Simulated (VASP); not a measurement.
A 63-atom supercell of InP (zinc blende) holds P vacancy in charge state +1. Its atoms are relaxed twice with PBE, with the total moment held at 0 and at 2 μB, and the energies are then computed with HSE06 at these fixed positions. These are HSE06 screened hybrid, VASP's PBE PAW potentials (set 64) (plane waves; VASP 6.6.1) values and carry that method's errors. Settings: PREC = Normal, LREAL = Auto, ISYM = 0, NELECT = 250.0, EDIFF = 1E-5, 400 eV cut-off, 1×1×1 Γ-centred mesh, Gaussian smearing of 0.050 eV, potentials In P.

The cell is charged, with a uniform compensating background. The supercell is sampled at Γ alone, which is coarse: total energies, pressure and levels can be off, energies of defects by several tenths of an eV.

### Question
Which spin state lies lower, and by how much?

### Answer
The state with 0 μB lies lower, by 1.34 eV.

The cell is a supercell with a defect, built from InP (zinc blende). The cell's shape comes from a PBE relaxation.
